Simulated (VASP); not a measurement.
VASP runs on Bi₂Se₃ (space group R-3m) share one base input (PBE GGA, plane waves, VASP's PBE PAW potentials (set 64)) and change the settings named in each case.

INCAR:
```
SYSTEM = Bi2Se3
PREC = Accurate
ENCUT = 300
EDIFF = 1E-6
NELM = 100
ALGO = Normal
LREAL = .FALSE.
LASPH = .TRUE.
ISMEAR = 0
SIGMA = 0.02
GGA = PE
LMAXMIX = 4
LWAVE = .FALSE.
LCHARG = .FALSE.
ISIF = 2
```

**POSCAR**
```
Bi2Se3
1.0
  2.1166420000   1.2220430000  10.0759920000
 -2.1166420000   1.2220430000  10.0759920000
  0.0000000000  -2.4440880000  10.0759920000
Bi Se
2 3
Cart
 -0.0000000000  -0.0000007969  12.0440347574
  0.0000000000  -0.0000012031  18.1839412426
  0.0000000000   0.0000000000   0.0000000000
 -0.0000000000  -0.0000004314   6.5206882988
 -0.0000000000  -0.0000015686  23.7072877012
```

File KPOINTS:
```
Automatic mesh
0
G
  5 5 5
0.5 0.5 0.5
```

POTCAR, in this order: Bi_d Se (PBE.64 set). Program: vasp_std.

```
change                                                                                                          E(σ→0) (eV/atom)  pressure (GPa)  largest force (eV/Å)  −TS (eV)
--------------------------------------------------------------------------------------------------------------  ----------------  --------------  --------------------  --------
base run                                                                                                                 -4.0415           -1.75                 0.264    0.0000
ENCUT = 240, GGA removed, KPOINTS 2×2×2 Γ-centred mesh shifted by (0.5, 0.5, 0.5), POTCAR Bi_d Se (LDA.64 set)           -4.4719           -4.47                 0.802    0.0000
ENCUT = 180, KPOINTS 1×1×1 Γ-centred mesh shifted by (0.5, 0.5, 0.5)                                                     -0.5380           -9.82                 0.255    0.0000
EDIFF = 1E-04, ENCUT = 150, ISMEAR = 1, SIGMA = 0.272, KPOINTS 4×4×4 Γ-centred mesh shifted by (0.5, 0.5, 0.5)           -1.5441         -136.39                 0.323    0.0109
ENCUT = 240, GGA removed, KPOINTS 6×6×6 Γ-centred mesh shifted by (0.5, 0.5, 0.5), POTCAR Bi_d Se (LDA.64 set)           -4.6238             ___                   ___    0.0000
```

Problem. Complete the blanks.

Solution. 
- ENCUT = 240, GGA removed, KPOINTS 6×6×6 Γ-centred mesh shifted by (0.5, 0.5, 0.5), POTCAR Bi_d Se (LDA.64 set), pressure (GPa): -5.73
- ENCUT = 240, GGA removed, KPOINTS 6×6×6 Γ-centred mesh shifted by (0.5, 0.5, 0.5), POTCAR Bi_d Se (LDA.64 set), largest force (eV/Å): 0.457

Energies of different potentials or functionals have different zeros.  Unless said otherwise, spin-orbit coupling is left out, though it shifts the bands of the heavy elements here. The pressures can carry a Pulay error at 300 eV and more so at the lower cutoffs: the -136.39 GPa at 150 eV is mainly an artefact of the too small basis, not a real stress of the crystal.

Left out are runs that ran out of time, are held back, or changed the cell or the kind of run, fixed moments of cells without a moment, rows past the twelfth, gaps on odd meshes, pressures of charged cells and columns that move by less than the noise.

The structure comes from a computed database's Bi2Se3 entry; how it stands against other phases isn't given here. The cell was not relaxed at this level, forces remain on its atoms, its lattice was scaled by up to 2.5 %.
